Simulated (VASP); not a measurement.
A convergence study with VASP on ZrS2 (atoms displaced from the space group 164 structure): a few settings are varied, all else stays as given below, so the limit is that of these other settings. The cell's lengths are 1 % over those of the tabulated start and one atom is moved, so it is off equilibrium.

```
ZrS2
1.0
    1.84830    -3.20135     0.00000
    1.84830     3.20135     0.00000
    0.00000     0.00000     5.87820
Zr S
1 2
Direct
  0.00000   0.00000   0.00000
  0.33333   0.66667   0.25000
  0.68306   0.34973   0.75000
```

The numbers are results of PBE GGA, VASP's PBE PAW potentials (set 64) (plane waves; VASP 6.6.1), not measurements. The last row used: ADDGRID = .TRUE., 500 eV cut-off, 8×8×4 Γ-centred mesh, Gaussian smearing of 0.050 eV, potentials Zr_sv S.

```tsv
setting	E (eV/atom)	pressure (GPa)	largest force (eV/Å)	plane waves
ADDGRID = unset, ENCUT = 200, PREC = Low	-7.0801	-10.60	0.316	458
ADDGRID = unset, ENCUT = 200, PREC = Normal	-7.0800	-10.59	0.315	458
ADDGRID = .TRUE., ENCUT = 200, PREC = Normal	-7.0800	-10.59	0.316	458
ADDGRID = .TRUE., ENCUT = 200, PREC = Accurate	-7.0775	-10.69	0.315	458
ADDGRID = unset, ENCUT = 300, PREC = Low	-7.1278	-1.50	0.397	840
ADDGRID = unset, ENCUT = 300, PREC = Normal	-7.1278	-1.50	0.397	840
ADDGRID = .TRUE., ENCUT = 300, PREC = Normal	-7.1278	-1.50	0.397	840
ADDGRID = .TRUE., ENCUT = 300, PREC = Accurate	-7.1278	-1.51	0.397	840
ADDGRID = unset, ENCUT = 400, PREC = Low	-7.1300	-1.25	0.410	1282
ADDGRID = unset, ENCUT = 400, PREC = Normal	-7.1300	-1.24	0.410	1282
ADDGRID = .TRUE., ENCUT = 400, PREC = Normal	-7.1300	-1.25	0.410	1282
ADDGRID = .TRUE., ENCUT = 400, PREC = Accurate	-7.1300	-1.24	0.410	1282
ADDGRID = unset, ENCUT = 500, PREC = Low	-7.1301	-1.22	0.412	1798
ADDGRID = unset, ENCUT = 500, PREC = Normal	-7.1302	-1.22	0.412	1798
ADDGRID = .TRUE., ENCUT = 500, PREC = Normal	-7.1302	-1.22	0.412	1798
ADDGRID = .TRUE., ENCUT = 500, PREC = Accurate	-7.1302	-1.22	0.412	1798
```

Left out are rungs that failed or repeat a setting and relaxations that didn't move; long series are thinned to 24 rows.

The compound is ZrS2 in the 1T layered structure. The cell was not relaxed at this level, it is distorted from the ideal structure.
